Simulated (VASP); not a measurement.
## Zn₂Ge (distorted antifluorite), PBEsol single-point calculation: the unnamed code's output and VASP's

```
CELL_PARAMETERS angstrom
-0.02040 2.84600 2.87240
3.02000 -0.09010 2.94200
3.01830 2.91390 -0.08830
ATOMIC_POSITIONS crystal
Ge 0.99840 0.00390 0.00830
Zn 0.26080 0.23970 0.25790
Zn 0.75750 0.74390 0.75080
```

The unnamed code printed

```
SCF 1 converged in 9 iterations: F = -10814.965942 eV  dr2 = 9.50e-9
  greatest PAW one-centre occupation: 0.998 electrons in one spin orbital (limit 2), on the Ge atom at site 0 (counted from 0), in its partial waves of l = 2
SCF converged after 9 iterations
Free energy (F): -10814.965942 eV
Harris-Foulkes:  -10814.965942 eV  (|F-HF|=3.35e-9)
Internal energy: -10814.964998 eV  (E = F + TS)
E sigma→0 (E₀):  -10814.965470 eV
Entropy (-TS):   -0.000944 eV (-0.315 meV/atom)
Fermi energy:    10.022995 eV
--- Per-component energies (eV) ---
  E_band       = -55.385659
  E_kinetic    = 374.942173
  E_local      = -5611.786613  (includes V_loc(G=0)·N_el)
  E_nonlocal   = 1645.915044
  E_hartree    = 2402.502664
  E_xc         = -347.670641
  E_vxc        = -171.410414  (∫ρ·V_xc dr)
  E_paw        = -5556.392108  (= ΣΔE_a)
  E_vpaw       = -1098.055617  (= ΣTr[D̂ρ^β])
  E_aug_tail   = -0.000411  (compensation charges beyond the density's cutoff)
  E_ewald      = -3724.987751
  E_core_change = 2.512646  (= ΣΔE_core)
  E_smearing   = -0.000944  (= −TS)
  E_closure    = -0.000000  (closes the sum)
  Σ components = -10814.965942   (vs F -10814.965942, Δ=0.00e0)
--- Forces (eV/Å), atoms counted from 1 ---
  atom   1  Ge    -0.24674528     0.08209175     0.01545413
  atom   2  Zn     0.34514478    -0.07277860     0.02441071
  atom   3  Zn    -0.09839642    -0.00931341    -0.03986405
  max |Σ_I F_I| component: 3.08e-6 eV/Å
--- Stress (GPa, compression-positive) ---
       -0.193738      -0.064515      -0.211622
       -0.064515       1.077679       2.265845
       -0.211622       2.265845       0.827182
  P = ⅓ Tr σ = 0.5704 GPa (5.704 kbar)
--- Band table (eV; the first three rows and the last of 112) ---
  k-point 0: bands = ["-14.5471", "-14.5432", "-14.5390", "-14.5177", "-14.5119", "-1.7917", "1.9952", "2.0325", "2.0469", "2.1097", "2.1383", "2.6970", "2.7209", "2.7289", "2.9032", "2.9412", "10.8259", "10.9645", "11.0768", "11.2478", "11.7520", "12.3742", "12.5566"]
  k-point 1: bands = ["-14.5469", "-14.5427", "-14.5384", "-14.5177", "-14.5117", "-1.5098", "2.0222", "2.0708", "2.0799", "2.1692", "2.1879", "2.6696", "2.6875", "2.6959", "2.8434", "2.8758", "7.7527", "10.1948", "10.5785", "11.1408", "12.9018", "13.2647", "13.8907"]
  k-point 2: bands = ["-14.5466", "-14.5417", "-14.5373", "-14.5178", "-14.5114", "-0.7858", "2.1394", "2.1816", "2.1971", "2.3116", "2.3235", "2.5915", "2.6042", "2.6286", "2.6901", "2.7077", "4.9258", "9.6291", "9.9648", "10.4669", "13.1637", "13.5809", "15.4711"]
  k-point 111: bands = ["-14.5451", "-14.5421", "-14.5389", "-14.5141", "-14.5114", "-0.1278", "2.2529", "2.2795", "2.4283", "2.4461", "2.4683", "2.5217", "2.5336", "2.5400", "2.5552", "3.0296", "3.3095", "9.2135", "9.4960", "9.7247", "12.7692", "12.8146", "14.6525"]
```

The two codes use different PAW datasets and cutoffs. VASP's cell holds 38 valence electrons and the unnamed code's 38. The unnamed code's stress includes a Pulay correction; VASP's doesn't.

**Question.** What does VASP give for the same cell and level of theory?

**Answer.** gap between bands v and c on the k mesh -2.32 eV (bands overlap: a metal); least direct gap on the k mesh 0.16 eV; pressure 0.8 GPa; largest force 0.36 eV/Å.

From OUTCAR

```
k-points           NKPTS =    112   k-points in BZ     NKDIM =    112   number of bands    NBANDS=     26

   NELECT =      38.0000    total number of electrons

   dimension x,y,z NGX =    30 NGY =   32 NGZ =   32
   dimension x,y,z NGXF=    60 NGYF=   64 NGZF=   64

  energy-cutoff  :      520.00
  volume of cell :       52.26
      direct lattice vectors                 reciprocal lattice vectors
    -0.020400000  2.846000000  2.872400000    -0.163874912  0.175006245  0.173579299
     3.020000000 -0.090100000  2.942000000     0.164955011 -0.165849998  0.165497206
     3.018300000  2.913900000 -0.088300000     0.165156816  0.167126237 -0.164417237

 k-points in reciprocal lattice and weights: KPOINTS created by Atomic Simulation Env
   0.00000000  0.00000000  0.00000000       0.005
   0.16666667  0.00000000  0.00000000       0.009
   0.33333333  0.00000000  0.00000000       0.009
   0.50000000  0.00000000  0.00000000       0.005
   0.00000000  0.16666667 -0.00000000       0.009
   0.16666667  0.16666667  0.00000000       0.009
   0.33333333  0.16666667  0.00000000       0.009
   0.50000000  0.16666667  0.00000000       0.009
   ...

 E-fermi :   3.8593

 k-point     1 :       0.0000    0.0000    0.0000
  band No.  band energies     occupation
      1     -20.6713      2.00000
      2     -20.6673      2.00000
      3     -20.6632      2.00000
      4     -20.6411      2.00000
      5     -20.6357      2.00000
      6      -7.9573      2.00000
      7      -4.1788      2.00000
      8      -4.1416      2.00000
      9      -4.1271      2.00000
     10      -4.0648      2.00000
     11      -4.0363      2.00000
     12      -3.4781      2.00000
     13      -3.4544      2.00000
     14      -3.4463      2.00000
     15      -3.2725      2.00000
     16      -3.2347      2.00000
     17       4.6622      0.00000
     18       4.8006      0.00000
     19       4.9243      0.00000
     20       5.0844      0.00000
     21       5.5941      0.00000
     22       6.2180      0.00000
     23       6.4009      0.00000
     24       7.4300      0.00000
     25      11.2207      0.00000
     26      11.8081      0.00000

 k-point     2 :       0.1667    0.0000    0.0000
  band No.  band energies     occupation
      1     -20.6707      2.00000
      2     -20.6673      2.00000
      3     -20.6629      2.00000
      4     -20.6403      2.00000
      5     -20.6358      2.00000
      6      -7.6527      2.00000
      7      -4.1415      2.00000
      8      -4.1077      2.00000
      9      -4.0983      2.00000
     10      -4.0097      2.00000
     11      -3.9819      2.00000
     12      -3.5148      2.00000
     13      -3.4817      2.00000
     14      -3.4747      2.00000
     15      -3.3297      2.00000
     16      -3.3053      2.00000
     17       1.9868      2.00000
     18       3.9991      0.00184
     19       4.0490      0.00015
     20       4.7539      0.00000
     21       6.6143      0.00000
     22       6.7524      0.00000
     23       7.7629      0.00000
     24       9.4792      0.00000
     25      10.5151      0.00000
     26      10.7222      0.00000

 k-point     3 :       0.3333    0.0000    0.0000
  band No.  band energies     occupation
      1     -20.6695      2.00000
      2     -20.6673      2.00000
      3     -20.6623      2.00000
      4     -20.6385      2.00000
      5     -20.6358      2.00000
      6      -6.8683      2.00000
      7      -4.0068      2.00000
      8      -3.9966      2.00000
      9      -3.9816      2.00000
     10      -3.8676      2.00000
     11      -3.8420      2.00000
     12      -3.5864      2.00000
     13      -3.5640      2.00000
     14      -3.5484      2.00000
     15      -3.4834      2.00000
     16      -3.4766      2.00000
     17      -0.9929      2.00000
     18       3.3628      2.00000
     19       3.4893      2.00000
     20       3.9802      0.00473
     21       6.9044      0.00000
     22       7.0415      0.00000
     23       8.9034      0.00000
     24      10.0297      0.00000
     25      11.0117      0.00000
     26      12.1956      0.00000

 ...

  Total        0.0037451      0.4246595      0.3402975     -0.0176326      0.7476541     -0.0688244
  in kB        0.1148088     13.0181658     10.4320024     -0.5405376     22.9197398     -2.1098491
  external PRESSURE =       7.8549924 kB  Pullay stress =       0.0000000 kB

 POSITION                                       TOTAL-FORCE (eV/Angst)
 -----------------------------------------------------------------------------------
      0.01646      2.86528      2.87855        -0.249716      0.083305      0.015260
      1.49699      1.47213      1.43155         0.348056     -0.074915      0.024406
      4.49726      4.27658      4.29810        -0.098340     -0.008390     -0.039666
 -----------------------------------------------------------------------------------
    total drift:                                0.000178      0.000021     -0.000266

  FREE ENERGIE OF THE ION-ELECTRON SYSTEM (eV)
  ---------------------------------------------------
  free  energy   TOTEN  =        -7.7650478579 eV

  energy  without entropy=       -7.7640906842  energy(sigma->0) =       -7.76456927
```

Run time: the PBEsol single point behind this (3 atoms in its input) needed 1.8 min of wall time on one MPI rank of Intel Xeon Platinum 8488C. The command was `mpirun -np 1 vasp_std`. The host was shared with other jobs.
